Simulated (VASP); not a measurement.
Level of theory: PBE GGA, VASP's PBE PAW potentials (set 64) (plane waves; VASP 6.6.1).

Input for VASP

KPOINTS:
```
Regular mesh
0
gamma
6 6 6
0 0 0
```

### INCAR
```
! general
SYSTEM =GaN
PREC   =Normal
ENCUT  =500   ! plane-wave cut-off (eV)
LREAL  =F   ! projection in real space or not
LASPH  =T   ! aspherical one-centre terms
NBANDS =120

! electronic loop
EDIFF  =1E-8   ! SCF stop (eV)
NELM   =1   ! most electronic steps
ALGO   =Exact

! smearing
ISMEAR =0   ! Gaussian
SIGMA  =0.01   ! width (eV)

! functional
GGA    =PE

! output
LWAVE  =T
LCHARG =F

! other
LOPTICS=T
```

POSCAR:
```
GaN
1
    0.0000000000     2.2600000000     2.2600000000
    2.2600000000     0.0000000000     2.2600000000
    2.2600000000     2.2600000000     0.0000000000
Ga N
1 1
Direct
  0.0000000000   0.0000000000   0.0000000000
  0.2500000000   0.2500000000   0.2500000000
```

POTCAR, in this order: Ga_d_GW N_GW_new (PBE.64 set). Program: vasp_std. Read from the step before: WAVECAR.

What VASP printed:

OSZICAR:
```
       N       E                     dE             d eps       ncg     rms          rms(c)
DIA:   1    -0.121396356550E+02   -0.12140E+02    0.00000E+00     0   0.000E+00
   1 F= -.12139636E+02 E0= -.12139636E+02  d E =-.310708E-13
 imaginary and real dielectric function
```

OUTCAR:
```


 plasma frequency squared (from intraband transitions) (eV^2)
  --------------------------------------------------------------------------------------
       0.000      -0.000      -0.000
      -0.000       0.000      -0.000
      -0.000      -0.000       0.000

 plasma frequency squared (from interband transitions, int dw w eps(2)(w)) (eV^2)
  --------------------------------------------------------------------------------------
     805.494       0.000      -0.000      -0.000      -0.000      -0.000
      -0.000       0.000     805.494       0.000      -0.000      -0.000
      -0.000       0.000      -0.000       0.000     805.494       0.000
```
(Selected blocks of OUTCAR.)

File OUTCAR:
```
 val. band max:        5.6428195350   @ k =   0.0000   0.0000   0.0000

 cond. band min:       7.3129707317   @ k =   0.0000   0.0000   0.0000



 k-point     1 :       0.0000    0.0000    0.0000
  band No.  band energies     occupation
      1     -10.2145      2.00000
      2      -7.8419      2.00000
      3      -7.8419      2.00000
      4      -7.8419      2.00000
      5      -7.5346      2.00000
      6      -7.5346      2.00000
      7       5.6427      2.00000
      8       5.6428      2.00000
      9       5.6428      2.00000
     10       7.3130      0.00000
     11      15.8817      0.00000
     12      15.8817      0.00000
     13      15.8817      0.00000
     14      23.1454      0.00000
     15      24.3645      0.00000
     16      24.3646      0.00000
     17      24.3646      0.00000
     18      25.2769      0.00000
     19      25.2769      0.00000
     20      28.2255      0.00000
     21      38.2505      0.00000
     22      38.2507      0.00000
     23      38.2507      0.00000
     24      50.7250      0.00000
     25      50.7251      0.00000
     26      50.7251      0.00000
     27      51.6164      0.00000
     28      51.6165      0.00000
     29      51.6165      0.00000
     30      52.8354      0.00000
     31      52.8354      0.00000
     32      59.1826      0.00000
     33      63.7103      0.00000
     34      63.7103      0.00000
     35      63.7103      0.00000
     36      68.6995      0.00000
     37      69.8877      0.00000
     38      69.8878      0.00000
     39      69.8878      0.00000
     40      71.2697      0.00000
     41      71.2697      0.00000
     42      73.7887      0.00000
     43      73.7887      0.00000
     44      73.7887      0.00000
     45      74.9364      0.00000
     46      74.9364      0.00000
     47      74.9364      0.00000
     48      75.4555      0.00000
     49      75.4555      0.00000
     50      75.4555      0.00000
     51      77.1337      0.00000
     52      77.1337      0.00000
...
```

This step starts from the orbitals of the step before and does one exact diagonalisation for many empty bands, with no further self-consistency cycle. Its total energy is therefore only as converged as the density behind those orbitals.

The compound is GaN in the zinc blende structure, a metastable form; wurtzite is the usual one. The cell was not relaxed at this level.
